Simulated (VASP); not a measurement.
# SnBrClF₂: constrained RPA: how the levels kept from screening move one pair's Coulomb integrals

SnBrClF₂, molecule in box, 5 atoms in the cell. PBE, constrained RPA for the effective Coulomb interaction; PAW potentials F_GW, Sn_d_GW, Cl_GW, Br_GW (PBE set).

Room added around the molecule (Å): 8; Target states: HOMO and LUMO; Empty bands asked for: 420; Cutoff of the response function (eV): 80.

## Input

INCAR.step1:
```
SYSTEM = SnBrClF2
  ENCUT = 490
  PREC = Accurate
  ISMEAR = -1
  SIGMA = 0.02
  LASPH = .TRUE.
  EDIFF = 1E-7
  GGA = PE
  ALGO = Normal
  NELM = 150
  LWAVE = .TRUE.
  LCHARG = .FALSE.
```

INCAR.step2, as INCAR.step1 but for:
```
- NELM = 150
+ NELM = 40
+ NELMIN = 12
+ NBANDS = 441
+ LOPTICS = .TRUE.
```

INCAR.step3:
```
SYSTEM = SnBrClF2
  ENCUT = 490
  PREC = Accurate
  ISMEAR = -1
  SIGMA = 0.02
  LASPH = .TRUE.
  GGA = PE
  ALGO = CRPA
  NBANDS = 444
  ENCUTGW = 80
  PRECFOCK = Fast
  LOCALIZED_BASIS = BLOCH
  LWAVE = .FALSE.
  LCHARG = .FALSE.
  NTARGET_STATES = 21 22
```

INCAR.step4, as INCAR.step3 but for:
```
+ NCRPA_BANDS = 21 22
```

INCAR.step5 to INCAR.step6 change the same tag again: NCRPA_BANDS = 20 21 22 23, 18 19 20 21 22 23 24.

KPOINTS:
```
k-points
0
Gamma
  1 1 1
```

POSCAR:
```
SnBrClF2
1.0
   11.3600000000      0.0000000000      0.0000000000
    0.0000000000     11.3500000000      0.0000000000
    0.0000000000      0.0000000000     10.8300000000
F Sn Cl Br
2 1 1 1
Direct
    0.5084198900      0.4161365600      0.6304432100
    0.6479533400      0.3522158600      0.4054570600
    0.5168265900      0.4413083700      0.4582548500
    0.3520466600      0.3652026400      0.3695567900
    0.5500660200      0.6477841400      0.4165189400
```

Commands (each step's output is kept before the next begins):
```
cat potpaw_PBE.64/F_GW/POTCAR potpaw_PBE.64/Sn_d_GW/POTCAR potpaw_PBE.64/Cl_GW/POTCAR potpaw_PBE.64/Br_GW/POTCAR > POTCAR
cp INCAR.step1 INCAR
mpirun -np 4 vasp_std > vasp.out
cp INCAR.step2 INCAR
mpirun -np 4 vasp_std > vasp.out
cp INCAR.step3 INCAR
mpirun -np 4 vasp_std > vasp.out
rm WFULL*.tmp
cp INCAR.step4 INCAR
mpirun -np 4 vasp_std > vasp.out
rm WFULL*.tmp
cp INCAR.step5 INCAR
mpirun -np 4 vasp_std > vasp.out
rm WFULL*.tmp
cp INCAR.step6 INCAR
mpirun -np 4 vasp_std > vasp.out
```

## Result

- Smallest screened Coulomb mean in the table (eV): 6.29
- Largest (eV): 6.36

The same integrals with different levels kept from screening:

| Transitions left out of the screening | Number of target states | Screened Coulomb mean (eV) | Screened exchange between states (eV) | Bare exchange between states (eV) |
|---|---|---|---|---|
| nothing | 2 | 6.29 | 0.14 | 0.23 |
| HOMO and LUMO (bands 21 to 22) | 2 | 6.29 | 0.16 | 0.23 |
| HOMO-1 to LUMO+1 (bands 20 to 23) | 2 | 6.31 | 0.16 | 0.23 |
| HOMO-3 to LUMO+2 (bands 18 to 24) | 2 | 6.36 | 0.16 | 0.23 |

Target levels:

| Band | Energy (eV) | Occupation |
|---|---|---|
| 21 | -7.68 | 1.00 |
| 22 | -3.66 | 0.00 |

Limits: another level lies only 0.04 eV from the targets, so small changes of the settings can swap it in.

VASP 6.6.1 took 296 s on 4 cores (Intel Xeon Platinum 8488C (Sapphire Rapids)), a shared host.
